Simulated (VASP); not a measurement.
An input for the unnamed code (written as the equivalent of a VASP run, and not itself run):

Unnamed-code input:
```yaml
crystal:
  lattice:
    - [4.2923100, 0.0000000, 0.0000000]
    - [-2.1461550, 3.7172500, 0.0000000]
    - [0.0000000, 0.0000000, 26.1620000]
  atoms:
    - { symbol: Ca, position: [0.0000000, 0.0000000, 0.3651590] }
    - { symbol: Ca, position: [0.0000000, 0.0000000, 0.6348410] }
    - { symbol: Cd, position: [0.3333330, 0.6666670, 0.2675640] }
    - { symbol: Cd, position: [0.6666670, 0.3333330, 0.4627550] }
    - { symbol: Cd, position: [0.3333330, 0.6666670, 0.5372490] }
    - { symbol: Cd, position: [0.6666670, 0.3333330, 0.7324360] }
    - { symbol: P, position: [0.6666670, 0.3333330, 0.3002940] }
    - { symbol: P, position: [0.3333330, 0.6666670, 0.4300240] }
    - { symbol: P, position: [0.6666670, 0.3333330, 0.5699760] }
    - { symbol: P, position: [0.3333330, 0.6666670, 0.6997100] }
kpoints:
  mp_grid: { grid: [5, 5, 1] }
hamiltonian:
  xc: pbe
  pseudopotentials: { kind: paw }
magnetization: { noncollinear: true, spin_orbit: true }
scf:
  occupations: { method: gaussian, width: 0.2 }
  max_iter: 100
output: { forces: true, stress: true, eigenvalues: true }
```

Task: Translate this input to VASP (INCAR, KPOINTS, POSCAR, choice of POTCAR).

Result: One answer among several that fit: 
File KPOINTS:
```
Automatic mesh
0
Gamma
5 5 1
0 0 0
```

### POSCAR
```
CaCd2P2
26.1620
  0.1640665851   0.0000000000   0.0000000000
 -0.0820332926   0.1420858497   0.0000000000
  0.0000000000   0.0000000000   1.0000000000
Ca Cd P
2 4 4
Cartesian
  0.0000000000   0.0000000000   0.3651590000
  0.0000000000   0.0000000000   0.6348410000
 -0.0000000820   0.0947239472   0.2675640000
  0.0820333746   0.0473619025   0.4627550000
 -0.0000000820   0.0947239472   0.5372490000
  0.0820333746   0.0473619025   0.7324360000
  0.0820333746   0.0473619025   0.3002940000
 -0.0000000820   0.0947239472   0.4300240000
  0.0820333746   0.0473619025   0.5699760000
 -0.0000000820   0.0947239472   0.6997100000
```

INCAR:
```
# general
SYSTEM        = CaCd2P2
PREC          = Accurate
ENCUT         = 300
LREAL         = .False.
LASPH         = .True.

# electronic loop
EDIFF         = 1E-6   # SCF stop (eV)
NELM          = 100
ALGO          = Normal
LMAXMIX       = 4   # l cut-off of mixed one-centre charges

# smearing
ISMEAR        = 0   # Gaussian
SIGMA         = 0.2

# functional
GGA           = PE   # PBE
GGA_COMPAT    = .False.

# spin
MAGMOM        = 0.0 0.0 0.0 0.0 0.0 0.0 0.0 0.0 0.0 0.0 0.0 0.0 0.0 0.0 0.0 0.0 0.0 0.0 0.0 0.0 0.0 0.0 0.0 0.0 0.0 0.0 0.0 0.0 0.0 0.0
LSORBIT       = .True.
LNONCOLLINEAR = .True.

# ions
ISIF          = 2   # forces and stress, cell fixed

# output
LWAVE         = .False.
LCHARG        = .False.
LORBIT        = 11   # lm-projected
```

POTCAR, in this order: Ca_sv Cd P (PBE.64 set). Program: vasp_ncl.

Limits of the translation: each code has its own PAW files, so the cut-off isn't converted (ENCUT is set for VASP's; basis.ecutwfc is left out, and the unnamed code then takes the one that its files recommend); the unnamed code stops its SCF on the density residual and VASP on the energy change (EDIFF).

The cell is a sheet with vacuum, built from a database entry that may be metastable or hypothetical.
